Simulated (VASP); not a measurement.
Calculation: PBE GGA, VASP's PBE PAW potentials (set 64) (plane waves; VASP 6.6.1).

VASP input:

### KPOINTS
```
Automatic mesh
0
Gamma
9 9 1
0 0 0
```

POSCAR:
```
Au(100) slab
1.0
  2.9382408865   0.0000000000   0.0000000000
  0.0000000000   2.9382408865   0.0000000000
  0.0000000000   0.0000000000  27.7427357784
Au
6
Cartesian
  0.0000000000   1.4691204433   8.6772341831
  1.4691204433   0.0000000000  10.7548876655
  0.0000000000   1.4691204433  12.8325411480
  1.4691204433   0.0000000000  14.9101946304
  0.0000000000   1.4691204433  16.9878481129
  1.4691204433   0.0000000000  19.0655015953
```

INCAR:
```
LMAXMIX = 6
EDIFF = 1E-5   # SCF stop (eV)
SYSTEM = Au(100) slab
NSW = 50
LDIPOL = .TRUE.
PREC = Normal
NELM = 100   # most electronic steps
ALGO = Normal
GGA = PE
ISIF = 2   # forces and stress, cell fixed
IDIPOL = 3
LWAVE = .TRUE.
LASPH = .TRUE.   # aspherical one-centre terms
SIGMA = 0.1
LREAL = .FALSE.   # projection in real space or not
DIPOL = 0.5 0.5 0.5
ENCUT = 400
ISMEAR = 1
EDIFFG = -0.03
LCHARG = .FALSE.
NELMIN = 4
IBRION = 2   # conjugate gradients
```

POTCAR, in this order: Au (PBE.64 set). Program: vasp_std.

The run wrote:

### OSZICAR
```
       N       E                     dE             d eps       ncg     rms          rms(c)
DAV:   1     0.400827787589E+03    0.40083E+03   -0.26654E+04  1178   0.120E+03
DAV:   2    -0.279768937987E+00   -0.40111E+03   -0.37661E+03  1397   0.271E+02
DAV:   3    -0.194688108040E+02   -0.19189E+02   -0.18443E+02  1355   0.540E+01
DAV:   4    -0.198801089859E+02   -0.41130E+00   -0.41075E+00  1371   0.871E+00
DAV:   5    -0.198908276242E+02   -0.10719E-01   -0.10717E-01  1429   0.135E+00    0.174E+01
DAV:   6    -0.185196608823E+02    0.13712E+01   -0.44674E+00  1320   0.144E+01    0.121E+01
DAV:   7    -0.185236118014E+02   -0.39509E-02   -0.13635E+00  1254   0.117E+01    0.420E+00
DAV:   8    -0.184784035321E+02    0.45208E-01   -0.11246E+00  1267   0.147E+01    0.215E+00
DAV:   9    -0.184143457486E+02    0.64058E-01   -0.18545E-01  1308   0.538E+00    0.269E-01
DAV:  10    -0.184147190578E+02   -0.37331E-03   -0.21537E-02  1345   0.100E+00    0.103E-01
DAV:  11    -0.184148246206E+02   -0.10556E-03   -0.91903E-04  1333   0.219E-01    0.891E-02
DAV:  12    -0.184148473149E+02   -0.22694E-04   -0.10550E-04  1345   0.687E-02    0.478E-02
DAV:  13    -0.184148607371E+02   -0.13422E-04   -0.44577E-05  1106   0.591E-02    0.129E-02
DAV:  14    -0.184148622235E+02   -0.14865E-05   -0.63207E-06   809   0.248E-02
   1 F= -.18414862E+02 E0= -.18415279E+02  d E =-.184149E+02
       N       E                     dE             d eps       ncg     rms          rms(c)
DAV:   1    -0.184164470856E+02   -0.15863E-02   -0.96434E-01  1170   0.408E+00    0.131E-01
DAV:   2    -0.184174210631E+02   -0.97398E-03   -0.10077E-02  1265   0.600E-01    0.910E-02
DAV:   3    -0.184173657035E+02    0.55360E-04   -0.49940E-04  1290   0.139E-01    0.503E-02
DAV:   4    -0.184173568807E+02    0.88227E-05   -0.13220E-04  1268   0.106E-01    0.284E-02
DAV:   5    -0.184173581180E+02   -0.12373E-05   -0.30938E-05   872   0.593E-02
   2 F= -.18417358E+02 E0= -.18417808E+02  d E =-.249589E-02
       N       E                     dE             d eps       ncg     rms          rms(c)
DAV:   1    -0.184161697282E+02    0.11872E-02   -0.29744E+00  1170   0.717E+00    0.238E-01
DAV:   2    -0.184191711408E+02   -0.30014E-02   -0.31215E-02  1226   0.106E+00    0.163E-01
DAV:   3    -0.184190037294E+02    0.16741E-03   -0.16361E-03  1307   0.256E-01    0.897E-02
DAV:   4    -0.184189729175E+02    0.30812E-04   -0.41772E-04  1280   0.193E-01    0.503E-02
DAV:   5    -0.184189726042E+02    0.31335E-06   -0.97672E-05  1263   0.105E-01
   3 F= -.18418973E+02 E0= -.18419437E+02  d E =-.411038E-02
       N       E                     dE             d eps       ncg     rms          rms(c)
DAV:   1    -0.184189561527E+02    0.16765E-04   -0.14444E-02  1198   0.502E-01    0.137E-02
DAV:   2    -0.184189690732E+02   -0.12920E-04   -0.12874E-04  1297   0.693E-02    0.103E-02
DAV:   3    -0.184189681525E+02    0.92065E-06   -0.60026E-06   697   0.145E-02    0.582E-03
DAV:   4    -0.184189682916E+02   -0.13910E-06   -0.33435E-06   676   0.128E-02
   4 F= -.18418968E+02 E0= -.18419435E+02  d E =-.410607E-02
       N       E                     dE             d eps       ncg     rms          rms(c)
DAV:   1    -0.184192278384E+02   -0.25969E-03   -0.32280E-01  1170   0.242E+00    0.617E-02
DAV:   2    -0.184195437624E+02   -0.31592E-03   -0.31870E-03  1229   0.339E-01    0.372E-02
DAV:   3    -0.184195255161E+02    0.18246E-04   -0.13581E-04  1333   0.694E-02    0.269E-02
DAV:   4    -0.184195207702E+02    0.47459E-05   -0.33731E-05   904   0.556E-02
   5 F= -.18419521E+02 E0= -.18419942E+02  d E =-.552479E-03
       N       E                     dE             d eps       ncg     rms          rms(c)
DAV:   1    -0.184189644773E+02    0.56104E-03   -0.10052E+00  1170   0.426E+00    0.112E-01
DAV:   2    -0.184199573690E+02   -0.99289E-03   -0.10075E-02  1228   0.600E-01    0.644E-02
DAV:   3    -0.184199047491E+02    0.52620E-04   -0.43431E-04  1318   0.125E-01    0.471E-02
DAV:   4    -0.184198918108E+02    0.12938E-04   -0.10313E-04  1249   0.965E-02    0.201E-02
DAV:   5    -0.184198923771E+02   -0.56637E-06   -0.24772E-05   815   0.477E-02
   6 F= -.18419892E+02 E0= -.18420238E+02  d E =-.924085E-03
       N       E                     dE             d eps       ncg     rms          rms(c)
DAV:   1    -0.184199126976E+02   -0.20887E-04   -0.57189E-01  1170   0.322E+00    0.681E-02
DAV:   2    -0.184204462012E+02   -0.53350E-03   -0.53186E-03  1212   0.441E-01    0.439E-02
DAV:   3    -0.184204190574E+02    0.27144E-04   -0.17649E-04  1322   0.818E-02    0.337E-02
DAV:   4    -0.184204063083E+02    0.12749E-04   -0.46264E-05  1079   0.690E-02    0.119E-02
DAV:   5    -0.184204055277E+02    0.78063E-06   -0.18078E-05   748   0.385E-02
   7 F= -.18420406E+02 E0= -.18420795E+02  d E =-.513151E-03
       N       E                     dE             d eps       ncg     rms          rms(c)
DAV:   1    -0.184168119895E+02    0.35943E-02   -0.51512E+00  1170   0.966E+00    0.206E-01
DAV:   2    -0.184216037832E+02   -0.47918E-02   -0.47848E-02  1198   0.132E+00    0.132E-01
DAV:   3    -0.184213561841E+02    0.24760E-03   -0.15879E-03  1315   0.241E-01    0.100E-01
DAV:   4    -0.184212369775E+02    0.11921E-03   -0.46136E-04  1278   0.211E-01    0.336E-02
DAV:   5    -0.184212264461E+02    0.10531E-04   -0.14082E-04  1272   0.117E-01    0.128E-02
DAV:   6    -0.184212301466E+02   -0.37004E-05   -0.15858E-05   819   0.215E-02
   8 F= -.18421230E+02 E0= -.18421719E+02  d E =-.133777E-02
```

**OUTCAR**
```
------------------------ aborting loop because EDIFF is reached ----------------------------------------
  FORCE on cell =-STRESS in cart. coord.  units (eV):
  Direction    XX          YY          ZZ          XY          YZ          ZX
  --------------------------------------------------------------------------------------
  Total       -1.8141492     -1.8141492     -0.1051020      0.0000000      0.0000000      0.0000000
  in kB      -12.1355512    -12.1355512     -0.7030680      0.0000000      0.0000000      0.0000000
  external PRESSURE =      -8.3247235 kB  Pullay stress =       0.0000000 kB
  volume of cell :      239.51
      direct lattice vectors                 reciprocal lattice vectors
     2.938240887  0.000000000  0.000000000     0.340339693  0.000000000  0.000000000
     0.000000000  2.938240887  0.000000000     0.000000000  0.340339693  0.000000000
     0.000000000  0.000000000 27.742735778     0.000000000  0.000000000  0.036045472
 POSITION                                       TOTAL-FORCE (eV/Angst)
 -----------------------------------------------------------------------------------
      0.00000      1.46912      8.72552        -0.000000      0.000000     -0.000301
      1.46912      0.00000     10.76560        -0.000000      0.000000      0.005783
      0.00000      1.46912     12.83516         0.000000      0.000000      0.013198
      1.46912      0.00000     14.90757         0.000000     -0.000000     -0.013198
      0.00000      1.46912     16.97714         0.000000      0.000000     -0.005783
      1.46912      0.00000     19.01722         0.000000      0.000000      0.000301
 -----------------------------------------------------------------------------------
    total drift:                                0.000000      0.000000     -0.000000
  FREE ENERGIE OF THE ION-ELECTRON SYSTEM (eV)
  ---------------------------------------------------
  free  energy   TOTEN  =       -18.4212301466 eV

  energy  without entropy=      -18.4226971909  energy(sigma->0) =      -18.42171916

 reached required accuracy - stopping structural energy minimisation
```
(Selected blocks of OUTCAR.)

**CONTCAR**
```
Au(100) slab
   1.00000000000000
     2.9382408865000000    0.0000000000000000    0.0000000000000000
     0.0000000000000000    2.9382408865000000    0.0000000000000000
     0.0000000000000000    0.0000000000000000   27.7427357784000002
  Au
     6
Direct
     0.0000000000000000    0.5000000000000000    0.3145154877597409
     0.5000000000000000    0.0000000000000000    0.3880510733281050
     0.0000000000000000    0.5000000000000000    0.4626494598912199
     0.5000000000000000    0.0000000000000000    0.5373505401087800
     0.0000000000000000    0.5000000000000000    0.6119489266718953
     0.5000000000000000    0.0000000000000000    0.6854845122402590
```

The cell is a thin slab with vacuum, built from Au (fcc): (100) face.
